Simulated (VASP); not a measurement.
A run of VASP 6.6.1:

File INCAR:

```
ALGO     = Normal         # electronic algorithm
AMIX     = 0.2          
AMIX_MAG = 0.8          
BMIX     = 1E-4         
BMIX_MAG = 1E-4         
EDIFF    = 1E-6           # SCF threshold, eV
EDIFFG   = -0.01          # ionic threshold
ENCUT    = 600            # plane-wave cutoff, eV
GGA      = CA             # functional
IBRION   = 2              # ionic algorithm
ISIF     = 3              # what is computed and relaxed
ISMEAR   = 0              # smearing method
ISPIN    = 2              # spin polarisation
LASPH    = T              # aspherical terms in the spheres
LATTICE_CONSTRAINTS= .TRUE. .TRUE. .FALSE.
LCHARG   = F              # write CHGCAR
LMAXMIX  = 4              # l up to which the mixer works
LORBIT   = 11             # projections on sites
LREAL    = F              # projectors in reciprocal space
LWAVE    = F              # write WAVECAR
MAGMOM   = 1 0 0          # initial moments
NELM     = 150            # most SCF steps
NSW      = 90             # ionic steps
PREC     = Accurate       # precision mode
SIGMA    = 0.03           # smearing width, eV
```

KPOINTS

```
k-points
0
Gamma
  12 12 1
```

File POSCAR:

```
MoSeS
1.0
    3.4394182400      0.0000000000      0.0000000000
   -1.7197091200      2.9786235700      0.0000000000
    0.0000000000      0.0000000000     21.2290008000
Mo S Se
1 1 1
Direct
    0.0000000000      0.0000000000      0.5000000000
    0.3333333300      0.6666666700      0.5760516400
    0.3333333300      0.6666666700      0.4239483600
```

Potentials or basis: VASP PAW LDA potentials, release 64 (Mo_sv, S, Se).

Command:

```sh
$ cat potpaw_LDA.64/Mo_sv/POTCAR potpaw_LDA.64/S/POTCAR potpaw_LDA.64/Se/POTCAR > POTCAR
$ mpirun -np 1 vasp_std > vasp.out
```

Hardware: 1 thread of Intel(R) Xeon(R) Platinum 8175M CPU @ 2.50GHz (Skylake/Cascade Lake), on a shared host.

**Question.** How long does it take, and how much memory?

**Answer.** It took 29 min on 1 thread of Intel(R) Xeon(R) Platinum 8175M CPU @ 2.50GHz (Skylake/Cascade Lake), on a shared host, peak memory 0.43 GiB. Counts: scf iterations 109, k points 19, ion steps 12.
